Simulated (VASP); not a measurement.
OSZICAR of a VASP run on Cr (space group Im-3m):

File OSZICAR:
```
       N       E                     dE             d eps       ncg     rms          rms(c)
DAV:   1     0.170761295292E+03    0.17076E+03   -0.10696E+04  2892   0.104E+03
DAV:   2    -0.140482601510E+02   -0.18481E+03   -0.18070E+03  2711   0.347E+02
DAV:   3    -0.195117138599E+02   -0.54635E+01   -0.53563E+01  2876   0.710E+01
DAV:   4    -0.196001423139E+02   -0.88428E-01   -0.88327E-01  3586   0.774E+00
DAV:   5    -0.196016089432E+02   -0.14666E-02   -0.14663E-02  3056   0.804E-01    0.222E+01
DAV:   6    -0.183424680051E+02    0.12591E+01   -0.17164E+01  2720   0.449E+01    0.516E+00
DAV:   7    -0.184936487577E+02   -0.15118E+00   -0.61411E-01  2834   0.678E+00    0.302E+00
DAV:   8    -0.185051706255E+02   -0.11522E-01   -0.21437E-02  3436   0.143E+00    0.131E+00
DAV:   9    -0.185028545068E+02    0.23161E-02   -0.10987E-02  3135   0.830E-01    0.388E-01
DAV:  10    -0.185041025104E+02   -0.12480E-02   -0.31350E-03  2879   0.540E-01    0.126E-01
DAV:  11    -0.185042071411E+02   -0.10463E-03   -0.11115E-04  3402   0.934E-02    0.380E-02
DAV:  12    -0.185042124363E+02   -0.52952E-05   -0.24397E-05  3035   0.402E-02    0.188E-02
DAV:  13    -0.185042052344E+02    0.72019E-05   -0.18168E-06  2727   0.124E-02    0.484E-03
DAV:  14    -0.185042049369E+02    0.29754E-06   -0.12392E-06  2266   0.918E-03
   1 F= -.18504205E+02 E0= -.18470771E+02  d E =-.668685E-01  mag=     0.0000
```

**Question.** Which electronic solver shows in the log?

**Answer.** It is blocked Davidson (ALGO = Normal, or the opening steps of other solvers). The INCAR had ALGO = Normal.

**Question.** How was spin treated?

**Answer.** Collinear spin (ISPIN = 2): the summary line carries one mag value, 0.00 μB in the cell.

**Question.** Can the final energy be trusted as converged?

**Answer.** The calculation finished and met its thresholds. It stopped with EDIFF = 1E-6, NELM = 100 (PBE GGA, plane waves, VASP's PBE PAW potentials (set 64)).  The run has a spin-polarised start. The moments fell to zero on both atoms, so this is the energy of a non-magnetic state. Other spin orders were not tried in this run. Antiferromagnetic order, which is chromium's ground state, should lie lower.

The structure comes from a computed database's Cr entry; how it stands against other phases isn't given here. The cell was scaled and not relaxed at this level: at a = 3.03 Å it is stretched, with a pressure of about −33 GPa, so the energy is not that of chromium at equilibrium.
